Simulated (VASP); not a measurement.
Method: PBE GGA, VASP's PBE PAW potentials (set 64) (plane waves; VASP 6.6.1).

A VASP calculation is set up with these files.

### POSCAR
```
Ge(100) with 2 NH2 and H
1.0
  8.1458700000   0.0000000000   0.0000000000
  0.0000000000   8.1458700000   0.0000000000
  0.0000000000   0.0000000000  28.2496000000
Ge H N
32 14 2
Direct
  0.9989423960   0.9997458666   0.2997126479
  0.2498401065   0.0001744889   0.3492193753
  0.2495952268   0.2451858671   0.4021890296
  0.9989459035   0.2438218640   0.4532826653
  0.9984872601   0.9995461810   0.5080892126
  0.2480137181   0.9982617396   0.5609168138
  0.2483173676   0.2617380261   0.6079345304
  0.9984935937   0.3425697626   0.6533109894
  0.9996700604   0.5000221803   0.3022563321
  0.2494644612   0.4998197857   0.3523091100
  0.2487542146   0.7547124911   0.4018889173
  0.9994450185   0.7552550095   0.4533597813
  0.9999088662   0.4996158998   0.5011731461
  0.2483871305   0.4977230080   0.5512681089
  0.2474628163   0.7340456211   0.6074964152
  0.9970640822   0.6576737695   0.6536355165
  0.5008553897   0.9996366229   0.2998147134
  0.7498019699   0.9983445002   0.3499917473
  0.7481749977   0.2450900338   0.4022375815
  0.4991104873   0.2439250039   0.4536336869
  0.4980566329   0.9996999723   0.5081924760
  0.7470830142   0.9993423307   0.5604958349
  0.7485697517   0.2632221243   0.6069232437
  0.4995971440   0.3429517227   0.6521916582
  0.4998833037   0.5000053597   0.3023995692
  0.7493918733   0.4998585508   0.3524721536
  0.7481413185   0.7532539479   0.4026942897
  0.4971972976   0.7560659173   0.4535259250
  0.4992900017   0.5002382834   0.5013279577
  0.7503670285   0.5001868685   0.5508962581
  0.7483632420   0.7364297863   0.6072566131
  0.4984951449   0.6541082806   0.6520265522
  0.9978223544   0.1507433340   0.2661491362
  0.9985249874   0.8492713742   0.2659409742
  0.9994435765   0.6517000732   0.2690594485
  0.9991342272   0.3486515342   0.2689500053
  0.5014557869   0.1503428348   0.2662170361
  0.5009045393   0.8495821122   0.2660051734
  0.4999748776   0.6514519075   0.2692101928
  0.5000617547   0.3489431701   0.2691722131
  0.9008076228   0.3062088737   0.7347120764
  0.0287558455   0.1556676744   0.7218822132
  0.8953644969   0.8037217513   0.7242168100
  0.0165836313   0.6509902051   0.7404943596
  0.5027728231   0.2784977063   0.7043765333
  0.5000729586   0.7196479241   0.7041574374
  0.0087947745   0.2787749561   0.7181057209
  0.0024809243   0.7439647025   0.7162838168
```

KPOINTS:
```
Automatic
0
gamma
4 4 1
0 0 0
```

**INCAR**
```
SYSTEM = Ge(100) with 2 NH2 and H
PREC = Normal; ENCUT = 450; LREAL = Auto
LASPH = .True.; SYMPREC = 1E-4
EDIFF = 1E-6; NELM = 100; NELMIN = 4
ALGO = Normal; LMAXMIX = 4
ISMEAR = 0; SIGMA = 0.05
GGA = PE
LWAVE = .False.; LCHARG = .False.; LORBIT = 11
LVHAR = .True.
DIPOL = 0.5 0.5 0.5
LDIPOL = .True.; IDIPOL = 3
```

POTCAR, in this order: Ge H N (PBE.64 set). Program: vasp_std. Read from the step before: WAVECAR.

The run wrote:

File OSZICAR:
```
       N       E                     dE             d eps       ncg     rms          rms(c)
DAV:   1    -0.205124108253E+03   -0.20512E+03   -0.16665E-05  2325   0.170E-02    0.448E-03
DAV:   2    -0.205124106571E+03    0.16820E-05   -0.76217E-06  2408   0.119E-02    0.289E-03
DAV:   3    -0.205124106208E+03    0.36314E-06   -0.25916E-06  2080   0.608E-03    0.122E-03
DAV:   4    -0.205124106281E+03   -0.73661E-07   -0.14303E-06  1544   0.299E-03
   1 F= -.20512411E+03 E0= -.20512411E+03  d E =-.181196E-15
```

OUTCAR:
```
------------------------ aborting loop because EDIFF is reached ----------------------------------------
  FORCE on cell =-STRESS in cart. coord.  units (eV):
  Direction    XX          YY          ZZ          XY          YZ          ZX
  --------------------------------------------------------------------------------------
  Total        1.5439977      4.8639684     -1.7420033      0.0310850      0.1404748      0.4732778
  in kB        1.3196841      4.1573260     -1.4889232      0.0265690      0.1200664      0.4045195
  external PRESSURE =       1.3293623 kB  Pullay stress =       0.0000000 kB
  volume of cell :     1874.51
      direct lattice vectors                 reciprocal lattice vectors
     8.145870000  0.000000000  0.000000000     0.122761596  0.000000000  0.000000000
     0.000000000  8.145870000  0.000000000     0.000000000  0.122761596  0.000000000
     0.000000000  0.000000000 28.249600000     0.000000000  0.000000000  0.035398731
 POSITION                                       TOTAL-FORCE (eV/Angst)
 -----------------------------------------------------------------------------------
      8.13725      8.14380      8.46676        -0.014292     -0.000401      0.009493
      2.03517      0.00142      9.86531        -0.001545     -0.005821     -0.006498
      2.03317      1.99725     11.36168        -0.022970     -0.004063     -0.016038
      8.13728      1.98614     12.80505        -0.011733      0.006946      0.017614
      8.13355      8.14217     14.35332         0.008093      0.029325     -0.009690
      2.02029      8.13171     15.84568         0.013664      0.013641     -0.017291
      2.02276      2.13208     17.17391         0.024387      0.020462     -0.012888
      8.13360      2.79053     18.45577         0.022370      0.015093      0.047241
      8.14318      4.07312      8.53862        -0.012634     -0.000827      0.046887
      2.03211      4.07147      9.95259        -0.000320     -0.008359      0.028876
      2.02632      6.14779     11.35320        -0.008330     -0.005262     -0.008129
      8.14135      6.15221     12.80723        -0.007901      0.022553      0.017297
      8.14513      4.06981     14.15794        -0.003421      0.001685     -0.019021
      2.02333      4.05439     15.57310         0.009497     -0.000266     -0.000142
      2.01580      5.97944     17.16153        -0.000670     -0.007902      0.013713
      8.12195      5.35733     18.46494        -0.006597     -0.034657     -0.031542
      4.07990      8.14291      8.46965        -0.001645      0.001834      0.011809
      6.10779      8.13238      9.88713         0.001528      0.022910     -0.009569
      6.09454      1.99647     11.36305         0.042764     -0.018440     -0.000325
      4.06569      1.98698     12.81497        -0.023614      0.016859     -0.015621
      4.05710      8.14343     14.35623        -0.017806      0.010609     -0.048853
      6.08564      8.14051     15.83378         0.006343      0.027621     -0.020020
      6.09775      2.14417     17.14534        -0.016607      0.034695     -0.004475
      4.06965      2.79364     18.42415        -0.005728      0.038715      0.007743
      4.07198      4.07298      8.54267        -0.024024      0.022493      0.062550
      6.10445      4.07178      9.95720         0.011934     -0.019024      0.009385
      6.09426      6.13591     11.37595         0.015762      0.012820     -0.017155
      4.05010      6.15881     12.81193         0.011612     -0.010018     -0.009809
      4.06715      4.07488     14.16231         0.024192     -0.038150      0.016734
      6.11239      4.07446     15.56260        -0.013192     -0.019688     -0.007763
      6.09607      5.99886     17.15476        -0.041092     -0.057809      0.008131
      4.06068      5.32828     18.41949        -0.013519     -0.026967     -0.001635
      8.12813      1.22794      7.51861        -0.004250     -0.012111      0.005566
      8.13385      6.91805      7.51273         0.005594      0.016566      0.003926
      8.14134      5.30866      7.60082         0.001995     -0.017257     -0.005777
      8.13882      2.84007      7.59773         0.000710      0.013426     -0.007964
      4.08479      1.22467      7.52052         0.006894      0.005892     -0.002068
      4.08030      6.92059      7.51454        -0.002288     -0.009222     -0.012238
      4.07273      5.30664      7.60508         0.000564     -0.000223     -0.020264
      4.07344      2.84245      7.60401         0.000863     -0.026177     -0.037424
      7.33786      2.49434     20.75532        -0.057053     -0.047754      0.049279
      0.23424      1.26805     20.39288         0.034536     -0.082642      0.011180
      7.29352      6.54701     20.45884         0.013297     -0.095182     -0.012652
      0.13509      5.30288     20.91867         0.028504      0.124373     -0.080252
      4.09552      2.26861     19.89836        -0.001984     -0.018580      0.036229
      4.07353      5.86216     19.89217         0.001509      0.007130      0.024426
      0.07164      2.27086     20.28620         0.064314      0.133658     -0.088440
      0.02021      6.06024     20.23473        -0.037712     -0.032505      0.095466
 -----------------------------------------------------------------------------------
    total drift:                               -0.127837      0.001229     -0.069225
  FREE ENERGIE OF THE ION-ELECTRON SYSTEM (eV)
  ---------------------------------------------------
  free  energy   TOTEN  =      -205.1241062813 eV

  energy  without entropy=     -205.1241062813  energy(sigma->0) =     -205.12410628

 total charge

# of ion       s       p       d       tot
------------------------------------------
    1        1.103   1.361   0.081   2.545
    2        1.122   1.237   0.053   2.412
    3        1.130   1.205   0.054   2.389
    4        1.133   1.202   0.054   2.388
    5        1.136   1.177   0.051   2.364
    6        1.137   1.164   0.052   2.353
    7        1.130   1.211   0.052   2.393
    8        1.110   1.200   0.102   2.411
    9        1.103   1.364   0.080   2.548
   10        1.123   1.227   0.052   2.403
   11        1.130   1.209   0.054   2.393
   12        1.132   1.204   0.054   2.391
   13        1.129   1.231   0.058   2.418
   14        1.130   1.230   0.056   2.415
   15        1.133   1.210   0.052   2.396
   16        1.108   1.201   0.101   2.411
   17        1.103   1.364   0.081   2.548
   18        1.122   1.238   0.054   2.413
   19        1.130   1.207   0.054   2.391
   20        1.133   1.205   0.054   2.392
   21        1.137   1.183   0.052   2.371
   22        1.136   1.169   0.053   2.358
   23        1.135   1.213   0.052   2.400
   24        1.108   1.270   0.066   2.443
   25        1.103   1.369   0.081   2.552
   26        1.123   1.226   0.052   2.402
   27        1.130   1.208   0.054   2.392
   28        1.133   1.206   0.054   2.393
   29        1.131   1.222   0.057   2.410
   30        1.131   1.229   0.056   2.416
   31        1.130   1.216   0.052   2.399
   32        1.108   1.269   0.065   2.442
   33        0.537   0.014   0.000   0.551
   34        0.537   0.014   0.000   0.551
   35        0.537   0.014   0.000   0.551
   36        0.537   0.014   0.000   0.551
...
```
(Selected blocks of OUTCAR.)

This is a single-point run at fixed positions and cell. Its electronic loop converged, but forces of up to 0.17 eV/Å remain, so the geometry is not fully relaxed. The stress is averaged over a cell that includes vacuum, so it is not a pressure of bulk Ge.

The cell is a thin slab with vacuum, built from Ge (diamond).
